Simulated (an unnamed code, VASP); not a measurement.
## Cross-check of Mo (linear Mo chain) between VASP and the unnamed code

Aim: how closely do two programs agree when they are given the same cell, functional and k mesh? The structure shown is the end of the unnamed-code relaxation below.

Main program and level: unnamed code; plane waves, with VASP 6.6.1 beside it; PBE and r2SCAN.

## 1. The starting structure

The cell holds 1 atom: 1 Mo. Cell: a = 7.500 Å, b = 7.500 Å, c = 2.204 Å, α = 90.0°, β = 90.0°, γ = 90.0°. Vacuum lies along a and b. The structure's axis is c.

## 2. The unnamed code: relaxation, PBE

The unnamed code runs on its default PAW (the set named soft_2) files.

This run makes the geometry at which the two programs are then compared.

The input, input.yaml:

```yaml
crystal:
  lattice:
    - [7.5, 0.0, 0.0]
    - [0.0, 7.5, 0.0]
    - [0.0, 0.0, 2.8644]
  atoms:
    - { symbol: Mo, position: [0.5, 0.5, 0.0] }
kpoints:
  mp_grid: { grid: [1, 1, 28] }
scf:
  occupations: { method: fermi_dirac, width: 0.05 }
hamiltonian:
  xc: pbe
relax:
  cell: { fix: [a, b, alpha, beta, gamma] }
  max_steps: 60
```

On the command line:

```console
$ dft run input.yaml --threads 4 --pin off --max-ram 8192MiB --backend cpu --events-out ev --progress --plain --runs-dir out
```

Numbers of over 12 decimals in the logs are rounded to 6 here.

The log of the run:

```text
Engine: dft, aarch64-unknown-linux-gnu
Pseudopotentials: kind: paw
Pseudopotential: Mo, paw, valence charge 14, recommended cutoff 420 eV (normal), Mo.paw
Functional definition: PBE
  parameter kappa = 0.804
  parameter beta = 0.066725
  exchange = pbe_x(kappa = kappa, mu = beta*pi^2/3)
  correlation = pbe_c(beta = beta)
Crystal: 1 atoms, lattice volume = 161.123 Å³
Basis set: ecut = 420 eV, 3145 PW (Γ), exchange–correlation on 108×108×40 points (8 copies of the dense FFT grid, shifted against one another)
Bands: 11, of which v1, the nominal top of the filled ones, is band 7 counted from 1 (6 counted from 0)
Symmetry: 16 space group operations
Space group: P4/mmm (ITA 123), of the structure as read, at distance tolerance 5.4e-5 Å
k-points: 15 of 28
Non-local potential: Mo, projectors of the file, l = 0: 3, l = 1: 2, l = 2: 2, l = 3: 1
PAW form: soft (Blöchl's): semilocal exchange-correlation on the pseudo side does not see the compensation charge
PAW one-centre angular grid: Mo, 590 points (default); XC on 64 Gauss nodes
Initial density: superposition of atomic densities (neutral atoms: chi_scale 0, normalization atom), corrected by the library's trained network
Initial wavefunctions: pseudopotential atomic-orbital guess
Functional: x = pbe(κ = 0.804, μ = 0.219515), c = pbe(β = 0.066725)
SCF iter   1: F=—  HF=-4949.576277 eV  |F-HF|=—  |Δ(HF+E_count)|=         —  Δρ=3.24e-3  dr2=4.10e-2  ethr=1.77e-3  ⟨swp⟩=5.0  Hψ=929  notcnv=0
preconditioner: auto → LDOS  [metal: Δε(μ)=0.061 eV  Ē_g=2.443 eV  σ=0.050 eV  W_gap=0.29  n_scr=12 (ndim 8)  ℏωp=7.2 eV  f_vac=0.620  D(μ)=5.49/eV (n_scr^D=34)  β→1.0]
SCF iter   2: F=—  HF=-4949.567241 eV  |F-HF|=—  |Δ(HF+E_count)|=   9.04e-3  Δρ=2.61e-3  dr2=7.33e-3  ethr=2.93e-4  ⟨swp⟩=2.1  Hψ=381  notcnv=0
SCF iter   3: F=—  HF=-4949.566916 eV  |F-HF|=—  |Δ(HF+E_count)|=   3.25e-4  Δρ=1.14e-3  dr2=2.98e-3  ethr=5.24e-5  ⟨swp⟩=3.0  Hψ=333  notcnv=0
SCF iter   4: F=—  HF=-4949.566277 eV  |F-HF|=—  |Δ(HF+E_count)|=   6.39e-4  Δρ=3.84e-4  dr2=6.83e-4  ethr=2.13e-5  ⟨swp⟩=1.1  Hψ=167  notcnv=0
SCF iter   5: F=—  HF=-4949.566130 eV  |F-HF|=—  |Δ(HF+E_count)|=   1.47e-4  Δρ=6.94e-5  dr2=2.71e-5  ethr=4.88e-6  ⟨swp⟩=2.1  Hψ=204  notcnv=0
SCF iter   6: F=—  HF=-4949.566133 eV  |F-HF|=—  |Δ(HF+E_count)|=   2.48e-6  Δρ=1.81e-5  dr2=9.66e-7  ethr=1.93e-7  ⟨swp⟩=2.1  Hψ=209  notcnv=0
SCF iter   7: F=-4949.566133 eV  HF=-4949.566133 eV  |F-HF|=1.96e-8  |Δ(HF+E_count)|=   4.74e-7  Δρ=4.86e-6  dr2=2.37e-8  ethr=7.14e-10  ⟨swp⟩=3.1  Hψ=647  notcnv=0
SCF 1 converged in 7 iterations: F = -4949.566133 eV  dr2 = 2.37e-8
  greatest PAW one-centre occupation: 0.998 electrons in one spin orbital (limit 2), on the Mo atom at site 0 (counted from 0), in its partial waves of l = 0
relax step   1: F+E_penalty+E_count = -4949.56613327 eV  Δ(F+E_penalty+E_count) = +0.000e0 eV  max|allowed force component| = 0.000e0 eV/Å  Δτ_max = 0.0000 Å  P = -3.509 GPa  Ω = 161.123 Å³  fix = [a, b, alpha, beta, gamma]  reactions: a -0.257, b -0.257 GPa  (7 SCF iters, dr2 threshold 1.00e-7 eV, accepted)
[...]
relax step   6: F+E_penalty+E_count = -4951.38192596 eV  Δ(F+E_penalty+E_count) = -6.919e-2 eV  max|allowed force component| = 0.000e0 eV/Å  Δτ_max = 0.0000 Å  P = +0.835 GPa  Ω = 121.647 Å³  energy of the carried Pulay correction = +7.947e-4 eV  fix = [a, b, alpha, beta, gamma]  reactions: a -0.294, b -0.294 GPa  (6 SCF iters, dr2 threshold 1.00e-7 eV, accepted)
[...]
relax step   7: F+E_penalty+E_count = -4951.40354901 eV  Δ(F+E_penalty+E_count) = -2.162e-2 eV  max|allowed force component| = 0.000e0 eV/Å  Δτ_max = 0.0000 Å  P = -0.303 GPa  Ω = 124.264 Å³  energy of the carried Pulay correction = +7.346e-4 eV  fix = [a, b, alpha, beta, gamma]  reactions: a -0.286, b -0.286 GPa  (6 SCF iters, dr2 threshold 1.00e-7 eV, accepted)
[...]
relax step   8: F+E_penalty+E_count = -4951.40385052 eV  Δ(F+E_penalty+E_count) = -3.015e-4 eV  max|allowed force component| = 0.000e0 eV/Å  Δτ_max = 0.0000 Å  P = -0.189 GPa  Ω = 123.977 Å³  energy of the carried Pulay correction = +7.412e-4 eV  fix = [a, b, alpha, beta, gamma]  reactions: a -0.287, b -0.287 GPa  (5 SCF iters, dr2 threshold 1.00e-7 eV, accepted)
[...]
relax step   9: F+E_penalty+E_count = -4951.40333207 eV  Δ(F+E_penalty+E_count) = +5.184e-4 eV  max|allowed force component| = 0.000e0 eV/Å  Δτ_max = 0.0000 Å  P = -0.189 GPa  Ω = 123.977 Å³  fix = [a, b, alpha, beta, gamma]  reactions: a -0.287, b -0.287 GPa  stress off target by 6.07e-3 GPa on what of the cell is left free  SCF on the basis re-selected at this cell (its energy is not comparable with the rows above)  (6 SCF iters)
basis re-selected at this cell: Δ(F+E_penalty+E_count) = +5.184e-4 eV, ΔP = -0.001 GPa vs the last step (what re-selecting the basis moved, of the pressure what is left beyond the Pulay correction that the steps carried, after the strain that the cell walked since its last selection, with what the two solves' SCF thresholds leave and, on support functions, any second-order correction that the steps lacked; it is no measure of the basis error at this ecutwfc). The dense FFT grid was sized anew with the basis: this SCF ran on 54×54×15 points, the steps before it on 54×54×20, so part of this shift can come from that change (see relax.cell in the input reference). [rest of the remark cut]
SCF converged after 6 iterations
Free energy (F): -4951.403332 eV
Harris-Foulkes:  -4951.403332 eV  (|F-HF|=9.09e-13)
Internal energy: -4951.383347 eV  (E = F + TS)
E sigma→0 (E₀):  -4951.393339 eV
Entropy (-TS):   -0.019985 eV (-19.985 meV/atom)
Fermi energy:    -1.342105 eV
--- Per-component energies (eV) ---
  E_band       = -358.214707
  E_kinetic    = 442.008731
  E_local      = -3222.984599  (includes V_loc(G=0)·N_el)
  E_nonlocal   = 148.835159
  E_hartree    = 1322.270770
  E_xc         = -179.687613
  E_vxc        = -223.760560  (∫ρ·V_xc dr)
  E_paw        = -3203.352627  (= ΣΔE_a)
  E_vpaw       = -146.854995  (= ΣTr[D̂ρ^β])
  E_aug_tail   = 0.000043  (compensation charges beyond the density's cutoff)
  E_ewald      = -258.473211
  E_smearing   = -0.019985  (= −TS)
  E_closure    = 0.000000  (closes the sum)
  Σ components = -4951.403332   (vs F -4951.403332, Δ=0.00e0)
--- Forces (eV/Å), atoms counted from 1 ---
  atom   1  Mo     0.00000000     0.00000000     0.00000000
  max |Σ_I F_I| component: 0.00e0 eV/Å
--- Stress (GPa, compression-positive) ---
       -0.286856       0.000000       0.000000
        0.000000      -0.286856       0.000000
        0.000000       0.000000       0.006074
  P = ⅓ Tr σ = -0.1892 GPa (-1.892 kbar)
--- Relaxed structure (8 steps of the walk, 8 accepted, 1 SCFs on fresh bases) ---
  F+E_penalty+E_count = -4951.40333207 eV   max|allowed force component| = 0.000e0 eV/Å   (the final SCF, on the basis selected at the relaxed cell)
  cell:  # Å, volume = 123.9766 Å³
    - [7.5, 0.0, 0.0]
    - [0.0, 7.5, 0.0]
    - [0.0, 0.0, 2.204028]
  atoms:
    - { symbol: Mo, position: [0.5, 0.5, 0.0] }
```

It took 3.9 s on 4 threads of Arm Neoverse V2, shared host.

## 3. VASP: single point, PBE

The same cell, functional, mesh and smearing now go to VASP, with its own data sets.

Lines of VASP's logs that name or quote its potential files are left out.

The input, INCAR:

```
SYSTEM = Mo
PREC = Accurate
ENCUT = 500
EDIFF = 1E-06
NELM = 120
ISMEAR = -1
SIGMA = 0.05
LREAL = .FALSE.
ALGO = Normal
GGA = PE
NBANDS = 13
LASPH = .TRUE.
LORBIT = 11
LWAVE = .FALSE.
LCHARG = .FALSE.
ISIF = 2
GGA_COMPAT = .FALSE.
KPAR = 2
```

The input, POSCAR:

```
Mo
1.0
    7.5000000000      0.0000000000      0.0000000000
    0.0000000000      7.5000000000      0.0000000000
    0.0000000000      0.0000000000      2.2040283728
Mo
1
Direct
    0.5000000000      0.5000000000      0.0000000000
```

The input, KPOINTS:

```
Automatic mesh
0
Gamma
1 1 28
0 0 0
```

Potentials, in the order of the species: Mo_sv (PBE family, release 64).

On the command line:

```console
$ mpirun -np 2 vasp_std
```

The log of the run:

```text
[banner, memory and clock lines left out]
running    2 mpi-ranks, on    1 nodes
 distrk:  each k-point on    1 cores,    2 groups
 distr:  one band on    1 cores,    1 groups

 POSCAR found type information on POSCAR Mo
 POSCAR found :  1 types and       1 ions
 LDA part: xc-table for (Slater+PW92), standard interpolation
 POSCAR, INCAR and KPOINTS ok, starting setup
 FFT: planning ... GRIDC
 FFT: planning ... GRID_SOFT
 FFT: planning ... GRID
 WAVECAR not read
 entering main loop
       N       E                     dE             d eps       ncg     rms          rms(c)
DAV:   1     0.605030004747E+02    0.60503E+02   -0.82341E+03   558   0.792E+02
DAV:   2    -0.369141340374E+01   -0.64194E+02   -0.60628E+02   480   0.187E+02
DAV:   3    -0.654850374230E+01   -0.28571E+01   -0.24967E+01   476   0.287E+01
DAV:   4    -0.662121391246E+01   -0.72710E-01   -0.71719E-01   461   0.370E+00
DAV:   5    -0.662253645993E+01   -0.13225E-02   -0.13222E-02   423   0.498E-01    0.113E+01
DAV:   6    -0.637944777008E+01    0.24309E+00   -0.14580E-01   400   0.378E+00    0.621E+00
DAV:   7    -0.631940436526E+01    0.60043E-01   -0.20544E-01   400   0.398E+00    0.539E-01
DAV:   8    -0.631475050718E+01    0.46539E-02   -0.86854E-03   400   0.959E-01    0.193E-01
DAV:   9    -0.631467822078E+01    0.72286E-04   -0.43907E-04   503   0.132E-01    0.430E-02
DAV:  10    -0.631481909345E+01   -0.14087E-03   -0.10439E-04   390   0.656E-02    0.322E-02
DAV:  11    -0.631497460126E+01   -0.15551E-03   -0.95468E-05   390   0.648E-02    0.135E-02
DAV:  12    -0.631503847777E+01   -0.63877E-04   -0.35649E-05   414   0.347E-02    0.503E-03
DAV:  13    -0.631504022215E+01   -0.17444E-05   -0.23591E-06   342   0.118E-02    0.191E-03
DAV:  14    -0.631503996062E+01    0.26153E-06   -0.69729E-07   326   0.523E-03
   1 F= -.63150400E+01 E0= -.63050238E+01  d E =-.200323E-01
```

From OUTCAR (step 3):

```text
ion  position               nearest neighbor table
   1  0.500  0.500  0.000-

  LATTYP: Found a simple tetragonal cell.
 ALAT       =     7.5000000000
 C/A-ratio  =     0.2938704497

 Subroutine GETGRP returns: Found 16 space group operations
 (whereof 16 operations were pure point group operations)

The static configuration has the point symmetry D_4h.

 Found     15 irreducible k-points:

   k-points           NKPTS =     15   k-points in BZ     NKDIM =     15   number of bands    NBANDS=     13

   dimension x,y,z NGX =    56 NGY =   56 NGZ =   16
   dimension x,y,z NGXF=   112 NGYF=  112 NGZF=   32

   ENCUT  =  500.0 eV  36.75 Ry    6.06 a.u.  13.67 13.67  4.02*2*pi/ulx,y,z

   NELECT =      14.0000    total number of electrons

 k-points in reciprocal lattice and weights: Automatic mesh
   0.00000000  0.00000000  0.00000000       0.036
   0.00000000  0.00000000  0.03571429       0.071
   0.00000000  0.00000000  0.07142857       0.071
   0.00000000  0.00000000  0.10714286       0.071
   0.00000000  0.00000000  0.14285714       0.071
   0.00000000  0.00000000  0.17857143       0.071
   0.00000000  0.00000000  0.21428571       0.071
   0.00000000  0.00000000  0.25000000       0.071
   0.00000000  0.00000000  0.28571429       0.071
[...]
0.00000000  0.00000000  0.46428571       0.071
   0.00000000  0.00000000  0.50000000       0.036

 average (electrostatic) potential at core
       1 -83.6404

 E-fermi :  -2.4177

 k-point     1 :       0.0000    0.0000    0.0000
  band No.  band energies     occupation
    ...
      4     -34.8449      2.00000
      5      -6.7727      2.00000
      6      -3.8802      2.00000
      7      -3.3376      2.00000
      8      -3.3152      2.00000
      9      -0.0811      0.00000
     10      -0.0811      0.00000
     11       1.9321      0.00000
     12       2.8319      0.00000
     13       2.8319      0.00000

 k-point     2 :       0.0000    0.0000    0.0357
  band No.  band energies     occupation
    ...
      4     -34.9181      2.00000
      5      -6.6331      2.00000
      6      -3.8417      2.00000
      7      -3.3134      2.00000
      8      -3.2913      2.00000
      9      -0.1206      0.00000
     10      -0.1206      0.00000
     11       1.9712      0.00000
     12       2.7169      0.00000
     13       2.7169      0.00000

 k-point     3 :       0.0000    0.0000    0.0714
  band No.  band energies     occupation
    ...
      4     -35.1313      2.00000
      5      -6.2229      2.00000
      6      -3.7253      2.00000
      7      -3.2414      2.00000
      8      -3.2199      2.00000
      9      -0.2674      0.00000
     10      -0.2674      0.00000
     11       2.0884      0.00000
     12       2.4680      0.00000
     13       2.4680      0.00000

  Total       -0.2278429     -0.2278429      0.3408494      0.0000000      0.0000000     -0.0000000
  in kB       -2.9444645     -2.9444645      4.4048733      0.0000000      0.0000000     -0.0000000
  external PRESSURE =      -0.4946853 kB  Pullay stress =       0.0000000 kB

  energy-cutoff  :      500.00
  volume of cell :      123.98
      direct lattice vectors                 reciprocal lattice vectors
     7.500000000  0.000000000  0.000000000     0.133333333  0.000000000  0.000000000
     0.000000000  7.500000000  0.000000000     0.000000000  0.133333333  0.000000000
     0.000000000  0.000000000  2.204028373     0.000000000  0.000000000  0.453714667

 POSITION                                       TOTAL-FORCE (eV/Angst)
 -----------------------------------------------------------------------------------
      3.75000      3.75000      0.00000         0.000000      0.000000      0.000000
 -----------------------------------------------------------------------------------
    total drift:                                0.000000      0.000000      0.000000

  FREE ENERGIE OF THE ION-ELECTRON SYSTEM (eV)
  ---------------------------------------------------
  free  energy   TOTEN  =        -6.3150399606 eV

  energy  without entropy=       -6.2950076742  energy(sigma->0) =       -6.30502382

 total charge
# of ion       s       p       d       tot
------------------------------------------
    1        2.346   6.029   4.369  12.745

[... 3 further parts left out ...]
```

## 4. Side by side

Known differences besides the potentials themselves: the cutoff is 420 eV in the unnamed code and 500 eV in VASP; the unnamed code's pressure holds a Pulay correction, VASP's none. Total energies have different zeros and are not compared.

Both answers:

```tsv
quantity	unnamed code	VASP	difference
pressure (GPa)	-0.19	-0.05	-0.14
```

## 5. The unnamed code: relaxation, r2SCAN

This run makes the geometry at which the two programs are then compared. The cell compared in this pair holds 166.05 Å³, against 123.98 Å³ for the pair before.

The structure compared here is the end of the unnamed-code relaxation.

input.yaml, the sections that differ from step 2:

```yaml
crystal:
  lattice:
    - [7.5, 0.0, 0.0]
    - [0.0, 7.5, 0.0]
    - [0.0, 0.0, 2.8644]
  atoms:
    - { symbol: Mo, position: [0.5, 0.5, 0.0], spin: 3.0 }
magnetization:
  spin_polarized: true
hamiltonian:
  xc: r2scan
# kpoints, scf, relax: as in step 2
```

On the command line:

```console
$ dft run input.yaml --threads 4 --pin off --max-ram 8192MiB --backend cpu --events-out ev --progress --plain --runs-dir out
```

The log of the run:

```text
[...]
Crystal: 1 atoms, lattice volume = 161.123 Å³
Basis set: ecut = 500 eV, 4099 PW (Γ), exchange–correlation on 240×240×96 points (64 copies of the dense FFT grid, shifted against one another)
Bands: 13, of which v1, the nominal top of the filled ones, is band 7 counted from 1 (6 counted from 0)
[... 1 set-up line as in the run before ...]
[...]
-0.191022       0.000000       0.000000
        0.000000      -0.191022       0.000000
        0.000000       0.000000       0.006206
  P = ⅓ Tr σ = -0.1253 GPa (-1.253 kbar)
--- Relaxed structure (4 steps of the walk, 4 accepted, 1 SCFs on fresh bases) ---
[...]
cell:  # Å, volume = 166.0485 Å³
    - [7.5, 0.0, 0.0]
    - [0.0, 7.5, 0.0]
    - [0.0, 0.0, 2.951973]
  atoms:
    - { symbol: Mo, position: [0.5, 0.5, 0.0] }
[key lines of the parts left out:]
SCF converged after 15 iterations
Magnetization: 5.0735 μB (9.5368 up, 4.4632 down)
Free energy (F): -4962.461791 eV
Fermi energy:    -1.304156 eV
```

It took 19 s on 4 threads of Arm Neoverse V2, shared host.

## 6. VASP: single point, r2SCAN

The same cell, functional, mesh and smearing now go to VASP, with its own data sets.

The input, INCAR:

```
SYSTEM = Mo
PREC = Accurate
ENCUT = 550
EDIFF = 1E-06
NELM = 200
ISMEAR = -1
SIGMA = 0.05
LREAL = .FALSE.
ALGO = Normal
METAGGA = R2SCAN
LASPH = .TRUE.
NBANDS = 16
ISPIN = 2
MAGMOM = 3.62
LMAXMIX = 4
LORBIT = 11
LWAVE = .FALSE.
LCHARG = .FALSE.
ISIF = 2
GGA_COMPAT = .FALSE.
LMIXTAU = .TRUE.
KPAR = 2
```

POSCAR: that of step 3 with these lines changed.

```diff
@@ -4,3 +4,3 @@
     0.0000000000      7.5000000000      0.0000000000
-    0.0000000000      0.0000000000      2.2040283728
+    0.0000000000      0.0000000000      2.9519731142
 Mo
```

KPOINTS is that of step 3.

On the command line:

```console
$ mpirun -np 2 vasp_std
```

The log of the run:

```text
[banner, memory and clock lines left out]
running    2 mpi-ranks, on    1 nodes
[...]
|                                                                             |
|               ----> ADVICE to this user running VASP <----                  |
|                                                                             |
|     You enforced a specific xc type in the INCAR file but a different       |
|     [... a line on the potential file left out ...]
|     I HOPE YOU KNOW WHAT YOU ARE DOING!                                     |
|                                                                             |

 LDA part: xc-table for (None), standard interpolation
 POSCAR, INCAR and KPOINTS ok, starting setup
[...]
entering main loop
       N       E                     dE             d eps       ncg     rms          rms(c)
DAV:   1     0.216638329835E+02    0.21664E+02   -0.78959E+03  1424   0.642E+02
DAV:   2    -0.231039674400E+02   -0.44768E+02   -0.39552E+02  1264   0.142E+02
DAV:   3    -0.252328521722E+02   -0.21289E+01   -0.18929E+01  1056   0.212E+01
DAV:   4    -0.252552659979E+02   -0.22414E-01   -0.22265E-01  1232   0.231E+00
[...]
DAV:  33    -0.209593147816E+02    0.11869E-05   -0.84841E-06   872   0.110E-02    0.461E-04
DAV:  34    -0.209593172528E+02   -0.24712E-05   -0.42623E-06   856   0.915E-03    0.225E-04
DAV:  35    -0.209593171717E+02    0.81176E-07   -0.13879E-06   840   0.672E-03
   1 F= -.20959317E+02 E0= -.20955342E+02  d E =-.794988E-02  mag=     5.0729
```

Parts of OUTCAR (step 6):

```text
  Total       -0.2062008     -0.2062008      0.0115191      0.0000000      0.0000000      0.0000000
  in kB       -1.9896007     -1.9896007      0.1111465      0.0000000      0.0000000      0.0000000
  external PRESSURE =      -1.2893517 kB  Pullay stress =       0.0000000 kB

 POSITION                                       TOTAL-FORCE (eV/Angst)
 -----------------------------------------------------------------------------------
      3.75000      3.75000      0.00000         0.000000      0.000000      0.000000
 -----------------------------------------------------------------------------------
    total drift:                                0.000000      0.000000     -0.000000

  FREE ENERGIE OF THE ION-ELECTRON SYSTEM (eV)
  ---------------------------------------------------
  free  energy   TOTEN  =       -20.9593171717 eV

  energy  without entropy=      -20.9513672932  energy(sigma->0) =      -20.95534223

 magnetization (x)
# of ion       s       p       d       tot
------------------------------------------
    1        0.166   0.034   3.567   3.767

[... 3 further parts left out ...]
[key lines of the parts left out:]
E-fermi :  -2.1012
```

SCAN-type functionals tend to overstate the moments of itinerant magnets.

## 7. Comparison

What differs besides the data sets and the points named for the pairs above, as far as they apply: VASP starts from the moments at which the unnamed code ended; VASP keeps PBE cores, the unnamed code makes them for the functional; the cutoff is 500 eV in the unnamed code and 550 eV in VASP; site moments are counted in spheres of each program's own size. Total energies have different zeros and are not compared.

The two programs side by side:

```tsv
quantity	unnamed code	VASP	difference
pressure (GPa)	-0.13	-0.13	0.00
total moment (μB)	5.07	5.07	0.00
moment on Mo1 (μB)	3.62	3.77	-0.14
```

## 8. What came out

- difference in pressure (single point, PBE): -0.14 GPa
- difference in total moment (single point, r2SCAN): 6.3e-4 μB

The difference in pressure is -0.14 GPa (single point, PBE), within the 1 GPa picked in this series as the mark of a large difference. How closely two codes agree says nothing of how well the functional describes the real material.

[Lines on the potential files, build, host, timing and source positions are cut from VASP's logs without a mark.]

[Logs are printed without paths, hosts, clocks, repeated set-up lines and the standing remarks that a program may print on its own settings, such as how far it seeks lower states.]

[Hosts, paths, dates, database ids (printed as entryN), source tags and the programs' standing remarks are cut or masked in the printed files.]

[VASP runs that did not converge can be left out without a line of their own.]
